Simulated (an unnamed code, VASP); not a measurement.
**One calculation of TiNb3B, two programs**

Contents of INCAR:

```
  ALGO = Normal
  EDIFF = 1E-6
  EDIFFG = -0.04
  ENCUT = 600
  GGA = PE
  IBRION = 2
  ISIF = 3
  ISMEAR = 0
  LASPH = T
  LCHARG = F
  LREAL = F
  LWAVE = F
  NELM = 60
  NSW = 90
  PREC = Accurate
  SIGMA = 0.1
```

File KPOINTS:

```
k-points
0
Gamma
  4 4 4
```

POSCAR

```
TiNb3B
1.0
    4.2019429700      0.0000000000      0.0000000000
    0.0000000000      4.2019429700      0.0000000000
    0.0000000000      0.0000000000      4.2019429700
Ti Nb B
1 3 1
Direct
    0.5000000000      0.5000000000      0.5000000000
    0.0000000000      0.5000000000      0.5000000000
    0.5000000000      0.0000000000      0.5000000000
    0.5000000000      0.5000000000      0.0000000000
    0.0000000000      0.0000000000      0.0000000000
```

Input for the unnamed code:

```yaml
crystal:
  lattice:
    - [4.20194297, 0.0, 0.0]
    - [0.0, 4.20194297, 0.0]
    - [0.0, 0.0, 4.20194297]
  atoms:
    - { symbol: Ti, position: [0.5, 0.5, 0.5] }
    - { symbol: Nb, position: [0.0, 0.5, 0.5] }
    - { symbol: Nb, position: [0.5, 0.0, 0.5] }
    - { symbol: Nb, position: [0.5, 0.5, 0.0] }
    - { symbol: B, position: [0.0, 0.0, 0.0] }
basis:
  ecutwfc: 420
kpoints:
  mp_grid: { grid: [4, 4, 4] }
hamiltonian:
  xc: pbe
scf:
  occupations: { method: gaussian, width: 0.1 }
  lower_state_search: "off"
output:
  forces: true
  stress: true
  eigenvalues: true
relax:
  adjacent_minimum: "off"
  f_tol: 0.04
  max_steps: 70
  cell: { stress_tol: 0.4 }
```

Change from the starting cell: species swapped into the Yb3SnO type (Pm-3m, No. 221).

Alike in both runs: task relaxation of cell and atoms; functional PBE; k mesh 4 × 4 × 4; occupations gaussian, width 0.1 eV; no spin polarisation.

```csv
,VASP,unnamed code
version,VASP 6.6.1,unnamed code
potentials or method,"VASP PAW PBE potentials, release 64 (Ti_sv, Nb_sv, B)","scalar-relativistic, plane waves, PAW"
plane-wave cutoff (eV),600,420
valence electrons in the cell,54,54
```

|  | VASP | unnamed code | unnamed code less VASP |
| --- | --- | --- | --- |
| gap on the k mesh at the Fermi level, each at its own relaxed structure (eV) | none | none | - |
| relaxed volume (Å³/atom) | 19.05 | 19.04 | -0.005 |
| relaxed cell length with the largest relative difference (Å) | 4.567 | 4.566 | -0.0004 |
| energy change over the relaxation (meV/atom) | -497 | -488 | +8.8 |

A gap of «none» marks a metal or a gap that the smearing closes.

Caveats: the k mesh is coarse (spacing up to 0.37 Å⁻¹), so the values aren't converged; the volume moved by over 15 % (VASP).

Run times:

|  | unnamed code | VASP |
| --- | --- | --- |
| wall time | 7.8 s | not given |
| run on | 1 thread | 1 core |
| processor | AMD EPYC 7R43 (Zen 3) | Intel Xeon Platinum 8175M (Skylake/Cascade Lake) |
| launch command | `dft run input.yaml --threads 1 --pin off --max-ram 2560MiB --backend cpu --events-out ev --progress --plain --runs-dir out` | `mpirun -np 1 vasp_std > vasp.out` |

Each run was timed once on a shared host, so it is rough. The unnamed code's time covers its whole relaxation, of 6 steps. The unnamed code was a development build.
